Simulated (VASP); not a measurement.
OSZICAR of a VASP run on Cu3Au (L1_2):

**OSZICAR**
```
       N       E                     dE             d eps       ncg     rms          rms(c)
DAV:   1     0.354946879674E+03    0.35495E+03   -0.20745E+04  1876   0.265E+03
DAV:   2     0.203894685434E+02   -0.33456E+03   -0.32525E+03  1828   0.434E+02
DAV:   3    -0.135007632806E+02   -0.33890E+02   -0.32383E+02  2462   0.173E+02
DAV:   4    -0.146466086221E+02   -0.11458E+01   -0.11365E+01  2618   0.351E+01
DAV:   5    -0.146579061168E+02   -0.11297E-01   -0.11284E-01  2696   0.312E+00    0.131E+01
DAV:   6    -0.137240907765E+02    0.93382E+00   -0.25051E+01  2130   0.111E+02    0.755E+00
DAV:   7    -0.125299909803E+02    0.11941E+01   -0.65451E+00  2266   0.841E+01    0.385E+00
DAV:   8    -0.125534616919E+02   -0.23471E-01   -0.49721E-01  2118   0.640E+00    0.284E+00
DAV:   9    -0.125759941637E+02   -0.22532E-01   -0.39336E-01  2784   0.151E+01    0.222E+00
DAV:  10    -0.125305399245E+02    0.45454E-01   -0.22036E-01  2986   0.132E+01    0.186E-01
DAV:  11    -0.125318693852E+02   -0.13295E-02   -0.20973E-02  2614   0.173E+00    0.256E-01
DAV:  12    -0.125316721672E+02    0.19722E-03   -0.45569E-04  2840   0.291E-01    0.102E-01
DAV:  13    -0.125316123486E+02    0.59819E-04   -0.26917E-04  2654   0.163E-01    0.227E-02
DAV:  14    -0.125316122225E+02    0.12616E-06   -0.18345E-05  2140   0.448E-02    0.153E-02
DAV:  15    -0.125316121591E+02    0.63415E-07   -0.94864E-07  2654   0.169E-02
   1 F= -.12531612E+02 E0= -.12531846E+02  d E =0.701620E-03
```

Task: Which electronic solver shows in the log?

Result: It is blocked Davidson (ALGO = Normal, or the opening steps of other solvers). The INCAR had ALGO = Normal.

Task: Can the final energy be trusted as converged?

Result: The run converged. It stopped with EDIFF = 1E-7, NELM = 100 (RPBE GGA, plane waves, VASP's PBE PAW potentials (set 64)).

The compound is Cu3Au in the L1_2 structure. This cell is one point of a volume scan, at 1.06 of the reference volume.
